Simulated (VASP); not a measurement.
OSZICAR of a VASP run on Ga$_{31}$P$_{31}$:

File OSZICAR:
```
...
RMM:   8    -0.267568208240E+03    0.13439E+00   -0.43586E+00   316   0.331E+00    0.207E+00
RMM:   9    -0.267323656716E+03    0.24455E+00   -0.39366E-01   319   0.121E+00    0.719E-01
RMM:  10    -0.267338199997E+03   -0.14543E-01   -0.34095E-01   321   0.671E-01    0.613E-01
RMM:  11    -0.267328017171E+03    0.10183E-01   -0.37500E-02   317   0.348E-01    0.308E-01
RMM:  12    -0.267327736378E+03    0.28079E-03   -0.12603E-02   327   0.173E-01    0.134E-01
RMM:  13    -0.267327767035E+03   -0.30657E-04   -0.85662E-03   320   0.128E-01    0.104E-01
RMM:  14    -0.267327609587E+03    0.15745E-03   -0.81730E-04   321   0.598E-02    0.711E-02
RMM:  15    -0.267327536967E+03    0.72620E-04   -0.53667E-04   316   0.375E-02    0.284E-02
RMM:  16    -0.267327548801E+03   -0.11833E-04   -0.17010E-04   294   0.171E-02    0.130E-02
RMM:  17    -0.267327550827E+03   -0.20262E-05   -0.20527E-05   201   0.762E-03
   1 F= -.26732755E+03 E0= -.26732755E+03  d E =-.267328E+03
       N       E                     dE             d eps       ncg     rms          rms(c)
DAV:   1    -0.267636892647E+03   -0.30934E+00   -0.43193E+00   344   0.390E+00    0.136E+00
RMM:   2    -0.267655766116E+03   -0.18873E-01   -0.33212E-01   316   0.121E+00    0.401E-01
RMM:   3    -0.267659326461E+03   -0.35603E-02   -0.66961E-02   329   0.532E-01    0.275E-01
RMM:   4    -0.267658773412E+03    0.55305E-03   -0.10931E-02   326   0.225E-01    0.119E-01
RMM:   5    -0.267658988400E+03   -0.21499E-03   -0.35848E-03   328   0.114E-01    0.554E-02
RMM:   6    -0.267659013798E+03   -0.25398E-04   -0.10403E-03   360   0.572E-02    0.365E-02
RMM:   7    -0.267659036346E+03   -0.22548E-04   -0.23291E-04   320   0.257E-02    0.115E-02
RMM:   8    -0.267659037511E+03   -0.11654E-05   -0.39949E-05   239   0.116E-02
   2 F= -.26765904E+03 E0= -.26765904E+03  d E =-.331487E+00
       N       E                     dE             d eps       ncg     rms          rms(c)
DAV:   1    -0.267713961266E+03   -0.54925E-01   -0.14629E+00   352   0.228E+00    0.817E-01
RMM:   2    -0.267720155463E+03   -0.61942E-02   -0.11587E-01   316   0.715E-01    0.242E-01
RMM:   3    -0.267721214603E+03   -0.10591E-02   -0.22962E-02   328   0.314E-01    0.160E-01
RMM:   4    -0.267720992833E+03    0.22177E-03   -0.37828E-03   325   0.133E-01    0.669E-02
RMM:   5    -0.267721063660E+03   -0.70828E-04   -0.11972E-03   327   0.666E-02    0.334E-02
RMM:   6    -0.267721071315E+03   -0.76544E-05   -0.34610E-04   347   0.333E-02    0.215E-02
RMM:   7    -0.267721078040E+03   -0.67253E-05   -0.67453E-05   273   0.156E-02
   3 F= -.26772108E+03 E0= -.26772108E+03  d E =-.393527E+00
       N       E                     dE             d eps       ncg     rms          rms(c)
DAV:   1    -0.267812795394E+03   -0.91724E-01   -0.32565E+00   336   0.291E+00    0.915E-01
RMM:   2    -0.267827059469E+03   -0.14264E-01   -0.19557E-01   316   0.883E-01    0.215E-01
RMM:   3    -0.267831094466E+03   -0.40350E-02   -0.44169E-02   325   0.409E-01    0.264E-01
RMM:   4    -0.267830927403E+03    0.16706E-03   -0.55480E-03   340   0.169E-01    0.205E-01
RMM:   5    -0.267830687952E+03    0.23945E-03   -0.24089E-03   318   0.850E-02    0.719E-02
RMM:   6    -0.267830759360E+03   -0.71408E-04   -0.96965E-04   326   0.500E-02    0.377E-02
RMM:   7    -0.267830708935E+03    0.50424E-04   -0.68689E-04   321   0.330E-02    0.418E-02
RMM:   8    -0.267830697441E+03    0.11494E-04   -0.81566E-05   270   0.170E-02    0.113E-02
RMM:   9    -0.267830702652E+03   -0.52113E-05   -0.42167E-05   216   0.950E-03
   4 F= -.26783070E+03 E0= -.26783070E+03  d E =-.109625E+00
       N       E                     dE             d eps       ncg     rms          rms(c)
DAV:   1    -0.267820344599E+03    0.10353E-01   -0.14116E+01   316   0.610E+00    0.213E+00
RMM:   2    -0.267883568674E+03   -0.63224E-01   -0.87567E-01   316   0.186E+00    0.452E-01
RMM:   3    -0.267902625395E+03   -0.19057E-01   -0.20604E-01   328   0.867E-01    0.605E-01
RMM:   4    -0.267901585959E+03    0.10394E-02   -0.23022E-02   338   0.353E-01    0.519E-01
RMM:   5    -0.267900224626E+03    0.13613E-02   -0.97726E-03   319   0.177E-01    0.252E-01
RMM:   6    -0.267900686951E+03   -0.46233E-03   -0.73678E-03   324   0.117E-01    0.977E-02
RMM:   7    -0.267900269935E+03    0.41702E-03   -0.40759E-03   321   0.781E-02    0.106E-01
RMM:   8    -0.267900257020E+03    0.12916E-04   -0.35451E-04   324   0.376E-02    0.488E-02
RMM:   9    -0.267900254162E+03    0.28573E-05   -0.28272E-04   301   0.222E-02    0.201E-02
RMM:  10    -0.267900243102E+03    0.11060E-04   -0.40843E-05   223   0.113E-02    0.416E-03
RMM:  11    -0.267900243504E+03   -0.40141E-06   -0.11053E-05   197   0.547E-03
   5 F= -.26790024E+03 E0= -.26790024E+03  d E =-.179165E+00
       N       E                     dE             d eps       ncg     rms          rms(c)
DAV:   1    -0.267943728537E+03   -0.43485E-01   -0.30199E+00   344   0.268E+00    0.785E-01
RMM:   2    -0.267955560720E+03   -0.11832E-01   -0.17047E-01   316   0.771E-01    0.208E-01
RMM:   3    -0.267960297191E+03   -0.47365E-02   -0.48410E-02   343   0.363E-01    0.261E-01
RMM:   4    -0.267959933042E+03    0.36415E-03   -0.40526E-03   320   0.140E-01    0.205E-01
RMM:   5    -0.267959726997E+03    0.20605E-03   -0.21249E-03   325   0.773E-02    0.124E-01
RMM:   6    -0.267959836598E+03   -0.10960E-03   -0.13779E-03   325   0.505E-02    0.429E-02
RMM:   7    -0.267959721576E+03    0.11502E-03   -0.33617E-04   306   0.265E-02    0.296E-02
RMM:   8    -0.267959728475E+03   -0.68991E-05   -0.20266E-04   277   0.165E-02    0.331E-02
RMM:   9    -0.267959726139E+03    0.23352E-05   -0.20080E-05   204   0.810E-03
   6 F= -.26795973E+03 E0= -.26795973E+03  d E =-.594826E-01
       N       E                     dE             d eps       ncg     rms          rms(c)
DAV:   1    -0.267927013105E+03    0.32715E-01   -0.97549E+00   324   0.486E+00    0.164E+00
RMM:   2    -0.267966156160E+03   -0.39143E-01   -0.57486E-01   316   0.141E+00    0.382E-01
RMM:   3    -0.267982634569E+03   -0.16478E-01   -0.16813E-01   344   0.664E-01    0.501E-01
RMM:   4    -0.267981327651E+03    0.13069E-02   -0.13494E-02   320   0.255E-01    0.447E-01
RMM:   5    -0.267980438205E+03    0.88945E-03   -0.71710E-03   325   0.141E-01    0.289E-01
RMM:   6    -0.267980872703E+03   -0.43450E-03   -0.61633E-03   327   0.990E-02    0.859E-02
RMM:   7    -0.267980399944E+03    0.47276E-03   -0.13177E-03   319   0.524E-02    0.633E-02
RMM:   8    -0.267980419888E+03   -0.19944E-04   -0.79760E-04   314   0.317E-02    0.754E-02
RMM:   9    -0.267980412307E+03    0.75810E-05   -0.80341E-05   250   0.153E-02
   7 F= -.26798041E+03 E0= -.26798041E+03  d E =-.801688E-01
       N       E                     dE             d eps       ncg     rms          rms(c)
DAV:   1    -0.267981249968E+03   -0.83008E-03   -0.10026E+00   328   0.155E+00    0.386E-01
RMM:   2    -0.267985316908E+03   -0.40669E-02   -0.56483E-02   316   0.446E-01    0.114E-01
RMM:   3    -0.267986773016E+03   -0.14561E-02   -0.14869E-02   339   0.208E-01    0.139E-01
RMM:   4    -0.267986689041E+03    0.83975E-04   -0.14276E-03   321   0.814E-02    0.960E-02
RMM:   5    -0.267986632512E+03    0.56529E-04   -0.84912E-04   320   0.459E-02    0.401E-02
RMM:   6    -0.267986673075E+03   -0.40564E-04   -0.28540E-04   316   0.264E-02    0.232E-02
RMM:   7    -0.267986651622E+03    0.21453E-04   -0.30910E-04   307   0.185E-02    0.157E-02
RMM:   8    -0.267986645753E+03    0.58687E-05   -0.30727E-05   210   0.892E-03
   8 F= -.26798665E+03 E0= -.26798665E+03  d E =-.864022E-01
       N       E                     dE             d eps       ncg     rms          rms(c)
DAV:   1    -0.268008566146E+03   -0.21915E-01   -0.55020E-01   336   0.138E+00    0.457E-01
RMM:   2    -0.268011194982E+03   -0.26288E-02   -0.41778E-02   316   0.440E-01    0.114E-01
RMM:   3    -0.268011717478E+03   -0.52250E-03   -0.79864E-03   324   0.196E-01    0.947E-02
RMM:   4    -0.268011690200E+03    0.27278E-04   -0.12616E-03   330   0.820E-02    0.536E-02
RMM:   5    -0.268011693557E+03   -0.33565E-05   -0.43481E-04   317   0.420E-02    0.181E-02
RMM:   6    -0.268011695665E+03   -0.21084E-05   -0.11077E-04   322   0.210E-02    0.140E-02
RMM:   7    -0.268011698913E+03   -0.32479E-05   -0.37968E-05   247   0.112E-02
   9 F= -.26801170E+03 E0= -.26801170E+03  d E =-.250532E-01
       N       E                     dE             d eps       ncg     rms          rms(c)
DAV:   1    -0.268014509576E+03   -0.28139E-02   -0.14197E-01   360   0.701E-01    0.232E-01
RMM:   2    -0.268015196001E+03   -0.68643E-03   -0.10704E-02   316   0.223E-01    0.586E-02
RMM:   3    -0.268015337901E+03   -0.14190E-03   -0.20804E-03   327   0.994E-02    0.491E-02
RMM:   4    -0.268015330482E+03    0.74196E-05   -0.31632E-04   329   0.412E-02    0.274E-02
RMM:   5    -0.268015332483E+03   -0.20009E-05   -0.10997E-04   311   0.212E-02    0.946E-03
RMM:   6    -0.268015332937E+03   -0.45409E-06   -0.28044E-05   205   0.107E-02
  10 F= -.26801533E+03 E0= -.26801533E+03  d E =-.286872E-01
       N       E                     dE             d eps       ncg     rms          rms(c)
DAV:   1    -0.268018661067E+03   -0.33286E-02   -0.89255E-02   328   0.570E-01    0.194E-01
RMM:   2    -0.268019109845E+03   -0.44878E-03   -0.68218E-03   316   0.179E-01    0.517E-02
RMM:   3    -0.268019201907E+03   -0.92062E-04   -0.13284E-03   334   0.785E-02    0.409E-02
RMM:   4    -0.268019191153E+03    0.10754E-04   -0.17949E-04   323   0.318E-02    0.210E-02
RMM:   5    -0.268019192917E+03   -0.17647E-05   -0.70982E-05   304   0.167E-02
  11 F= -.26801919E+03 E0= -.26801919E+03  d E =-.385998E-02
```

Q: Which electronic solver shows in the log?

A: It is blocked Davidson (DAV) for the opening steps and then RMM-DIIS (RMM). The INCAR had ALGO = Fast.

Q: Can the final energy be trusted as converged?

A: Self-consistency was reached. It stopped with EDIFF = 1E-5, NELM = 100, NSW = 60 and EDIFFG = -0.03 after 11 ionic steps (PBE GGA, plane waves, VASP's PBE PAW potentials (set 64)). The cell is charged, with a uniform compensating background. The supercell is sampled at Γ alone, which is coarse: total energies, pressure and levels can be off, energies of defects by several tenths of an eV.

The cell is a supercell with a defect, built from GaP (zinc blende): vac_Ga-vac_P, charge -2. The run is not spin-polarised, so no state with unpaired spins was tried.
